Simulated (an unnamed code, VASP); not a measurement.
# SnGe in two plane-wave programs, part 2 of 2

Wanted: the spread between two codes on one cell, functional and k mesh. The cell is generated by rule, not measured, and may not be a known phase. The cell is taken from a series of runs on this material, whose earlier steps may have relaxed, scaled, displaced or heated it; both programs get it as it stands.

VASP 6.6.1 and the unnamed code.

So far: The structure; VASP: relaxation of cell and atoms, LDA.

The structure was built from a prototype and need not be the compound's stable phase.

**3. The unnamed code: relaxation of cell and atoms, LDA**

Level of this step: the unnamed code beside VASP: Kohn-Sham DFT, plane waves, LDA (unnamed code).

The unnamed code runs on its PAW soft_1 files.

The same cell, functional (in two slightly different forms), mesh and smearing now go to the unnamed code, which takes its cutoff from its data sets.

File input.yaml:

```yaml
crystal:
  lattice:
    - [4.29567, 0.0, 0.0]
    - [0.0, 4.29567, 0.0]
    - [2.14784, 2.14784, 9.1125]
  atoms:
    - { symbol: Ge, position: [0.0, 0.0, 0.0] }
    - { symbol: Ge, position: [0.416667, 0.916667, 0.166667] }
    - { symbol: Ge, position: [0.333333, 0.333333, 0.333333] }
    - { symbol: Sn, position: [0.75, 0.25, 0.5] }
    - { symbol: Sn, position: [0.666667, 0.666667, 0.666667] }
    - { symbol: Sn, position: [0.083333, 0.583333, 0.833333] }
kpoints:
  mp_grid: { grid: [8, 8, 3] }
hamiltonian:
  xc: lda
  pseudopotentials: { kind: paw, paw: { folder: soft_1 }, xc_functional: pbe }
scf:
  occupations: { method: gaussian, width: 0.02 }
output:
  forces: true
  stress: true
  eigenvalues: true
relax:
  adjacent_minimum: "off"
  f_tol: 0.004
  max_steps: 80
  cell: { stress_tol: 0.04 }
```

Run with:

```sh
$ dft run input.yaml --threads 8 --pin off --max-ram 20480MiB --backend cpu --events-out ev --progress --plain --runs-dir out
```

Numbers of over 12 decimals in the logs are rounded to 6 here.

What it wrote:

```text
Warning: the atoms were moved onto the symmetric positions of the space group found under crystal.symmetry.tolerance 1.0e-5 (fractional; no operation is sought that the atoms, as they stand in a round, miss by more than twice it, and no atom is moved by as much as it), and the run uses the moved positions. Before a round's move an operation carried an atom to 8.59e-6 Å from where it should land, the largest such dist [...]
Warning: crystal.symmetry: narrowed to the stabiliser of the k-point mesh — unitary ops 8 → 2; excluded 6 operations that carry a point of the 8×8×3 mesh (shift [0, 0, 0]) off the mesh (the run samples exactly the mesh kpoints.mp_grid names, as under crystal.symmetry.detect: false, and its converged state has the mesh's symmetry, not the crystal's; ε∞, the Born charges and the force constants of a linear response (`dielectric:` by the response, `phonons.method: dfpt`) are averaged over those of the crystal's operations that the state keeps within a tolerance, where `mesh_tensors`, `unaveraged_element` or `gamma_mean_max_change_ev_ang2` stands beside them; [rest of the remark cut]
Engine: dft, aarch64-unknown-linux-gnu
Pseudopotentials: kind: paw
Pseudopotential: Ge, paw, valence charge 14, recommended cutoff 420 eV (normal), soft_1/Ge.paw
Pseudopotential: Sn, paw, valence charge 14, recommended cutoff 420 eV (normal), soft_1/Sn.paw
Functional definition: SPW92
  exchange = slater_x
  correlation = pw_c
Crystal: 6 atoms, lattice volume = 168.151 Å³
Basis set: ecut = 420 eV, 3223 PW (Γ)
Bands: 51, of which v1, the nominal top of the filled ones, is band 42 counted from 1 (41 counted from 0)
Symmetry: 2 space group operations
[...]
SCF iter   6: F=—  HF=-30285.500657 eV  |F-HF|=—  |Δ(HF+E_count)|=   1.26e-8  Δρ=1.37e-6  dr2=2.62e-9  ethr=2.05e-11  ⟨swp⟩=2.0  Hψ=5294  notcnv=0
SCF iter   7: F=—  HF=-30285.500657 eV  |F-HF|=—  |Δ(HF+E_count)|=   1.43e-9  Δρ=2.92e-7  dr2=1.69e-10  ethr=3.12e-12  ⟨swp⟩=2.0  Hψ=5299  notcnv=0
SCF iter   8: F=-30285.500657 eV  HF=-30285.500657 eV  |F-HF|=3.27e-11  |Δ(HF+E_count)|=  5.82e-11  Δρ=1.22e-7  dr2=2.00e-11  ethr=1.00e-12  ⟨swp⟩=5.2  Hψ=11007  notcnv=0
SCF 6 converged in 8 iterations: F = -30285.500657 eV  dr2 = 2.00e-11
relax step   6: F+E_penalty+E_count = -30285.50065699 eV  Δ(F+E_penalty+E_count) = -6.319e-4 eV  max|allowed force component| = 4.926e-3 eV/Å  Δτ_max = 0.0024 Å  P = -0.021 GPa  Ω = 166.982 Å³  energy of the carried Pulay correction = +1.104e-4 eV  (8 SCF iters, accepted)
[...]
relax step   7: F+E_penalty+E_count = -30285.50067082 eV  Δ(F+E_penalty+E_count) = -1.384e-5 eV  max|allowed force component| = 2.948e-4 eV/Å  Δτ_max = 0.0006 Å  P = -0.000 GPa  Ω = 166.925 Å³  energy of the carried Pulay correction = +1.158e-4 eV  (5 SCF iters, dr2 threshold 1.52e-9 eV, accepted)
[...]
relax step   8: F+E_penalty+E_count = -30285.50053937 eV  Δ(F+E_penalty+E_count) = +1.315e-4 eV  max|allowed force component| = 2.752e-4 eV/Å  Δτ_max = 0.0000 Å  P = +0.001 GPa  Ω = 166.925 Å³  stress off target by 1.42e-3 GPa  SCF on the basis re-selected at this cell (its energy is not comparable with the rows above)  (5 SCF iters)
basis re-selected at this cell: Δ(F+E_penalty+E_count) = +1.315e-4 eV, ΔP = +0.001 GPa vs the last step (what re-selecting the basis moved, of the pressure what is left beyond the Pulay correction that the steps carried, after the strain that the cell walked since its last selection, with what the two solves' SCF thresholds leave and, on support functions, any second-order correction that the steps lacked; it is no m [...]
SCF converged after 5 iterations
Free energy (F): -30285.500539 eV
Harris-Foulkes:  -30285.500539 eV  (|F-HF|=3.64e-12)
Internal energy: -30285.500539 eV  (E = F + TS)
E sigma→0 (E₀):  -30285.500539 eV
Entropy (-TS):   -0.000000 eV (-0.000 meV/atom)
Fermi energy:    7.933955 eV
--- Per-component energies (eV) ---
  E_band       = -834.621672
  E_kinetic    = 789.172494
  E_local      = -10913.887099  (includes V_loc(G=0)·N_el)
  E_nonlocal   = 1109.367779
  E_hartree    = 5240.843485
  E_xc         = -589.774121
  E_vxc        = -440.939263  (∫ρ·V_xc dr)
  E_paw        = -18478.416804  (= ΣΔE_a)
  E_vpaw       = -1860.023415  (= ΣTr[D̂ρ^β])
  E_aug_tail   = 0.000869  (compensation charges beyond the density's cutoff)
  E_ewald      = -7449.806794
  E_core_change = 6.999652  (= ΣΔE_core)
  E_smearing   = -0.000000  (= −TS)
  E_closure    = -0.000000  (closes the sum)
  Σ components = -30285.500539   (vs F -30285.500539, Δ=0.00e0)
--- Forces (eV/Å), atoms counted from 1 ---
  atom   1  Ge    -0.00009723     0.00004360     0.00026976
  atom   2  Ge     0.00012536    -0.00012536    -0.00000000
  atom   3  Ge    -0.00004360     0.00009723    -0.00026976
  atom   4  Sn     0.00007268    -0.00001319     0.00027517
  atom   5  Sn    -0.00007039     0.00007039     0.00000000
  atom   6  Sn     0.00001319    -0.00007268    -0.00027517
  max |Σ_I F_I| component: 1.44e-8 eV/Å
--- Stress (GPa, compression-positive) ---
        0.001352       0.000025       0.000095
        0.000025       0.001352       0.000095
        0.000095       0.000095       0.000999
  P = ⅓ Tr σ = 0.0012 GPa (0.012 kbar)
--- Band table (eV; the first three rows and the last of 57) ---
  k-point 0: bands = [... 38 lower, 6.1789, 7.3118, 7.9916, 8.2425, 8.2432, 8.4501, 8.5522, 10.0855, ... 5 higher]
  k-point 1: bands = [... 38 lower, 6.5907, 6.5909, 7.6162, 7.6166, 8.4106, 8.6029, 9.4240, 9.7088, ... 5 higher]
  k-point 2: bands = [... 38 lower, 6.2099, 6.2803, 7.6405, 8.1365, 8.5342, 8.9745, 9.1721, 10.2368, ... 5 higher]
  k-point 56: bands = [... 38 lower, 4.9193, 4.9341, 5.2948, 5.3015, 8.9402, 9.0733, 9.5800, 9.6978, ... 5 higher]
--- Relaxed structure (7 steps of the walk, 6 accepted, 1 SCFs on fresh bases) ---
  F+E_penalty+E_count = -30285.50053937 eV   max|allowed force component| = 2.752e-4 eV/Å   (the final SCF, on the basis selected at the relaxed cell)
  cell:  # Å, volume = 166.9253 Å³
    - [4.278729, -0.000193253, -0.00170914]
    - [-0.000193253, 4.278729, -0.00170914]
    - [2.135647, 2.135647, 9.116146]
  atoms:
    - { symbol: Ge, position: [-0.011188, -0.010973, 0.022230] }
    - { symbol: Ge, position: [0.416820, 0.916513, 0.166667] }
    - { symbol: Ge, position: [0.344306, 0.344522, 0.311104] }
    - { symbol: Sn, position: [0.761486, 0.261239, 0.477290] }
    - { symbol: Sn, position: [0.666483, 0.666851, 0.666667] }
    - { symbol: Sn, position: [0.072094, 0.571848, 0.856043] }
```

The job ended after 65 s (8 threads of Arm Neoverse V1, shared host; peak memory 0.83 GiB).

Reading the cycles: dr2 is the Hartree energy of the density residual (eV), the measure of convergence; HF is the Harris–Foulkes estimate of the energy, which meets the free energy F at convergence.

**4. Side by side**

Known differences besides the potentials themselves: the cutoff is 420 eV in the unnamed code and 500 eV in VASP; VASP's log shows a relativistic correction to its local exchange, the unnamed code's none; the unnamed code adds a Pulay correction to the stress that steers its cell, VASP none. Total energies have different zeros and are not compared.

Compared:

```
                                         quantity  unnamed   VASP  difference
                                      volume (Å³)  166.93  167.00     -0.05 %
edge a after relaxation, in the typed setting (Å)   4.279   4.280     -0.03 %
edge c after relaxation, in the typed setting (Å)   9.603   9.605     -0.02 %
```

**5. Results**

```
difference in volume (relaxation of cell and atoms, LDA) : -0.046 %
```

What this shows: The difference in volume is -0.046 % (relaxation of cell and atoms, LDA), within the 1.2 % picked in this series as the mark of a large difference, as far as the stopping tolerances let one tell. 1 further pair of this series is not shown here. How closely two codes agree says nothing of how well the functional describes the real material.

[Lines on the potential files, build, host, timing and source positions are cut from VASP's logs without a mark.]

[Logs are printed without paths, hosts, clocks, repeated set-up lines and the standing remarks that a program may print on its own settings, such as how far it seeks lower states.]

[Hosts, paths, dates, database ids (printed as entryN), source tags and the programs' standing remarks are cut or masked in the printed files.]

[VASP runs that did not converge can be left out without a line of their own.]
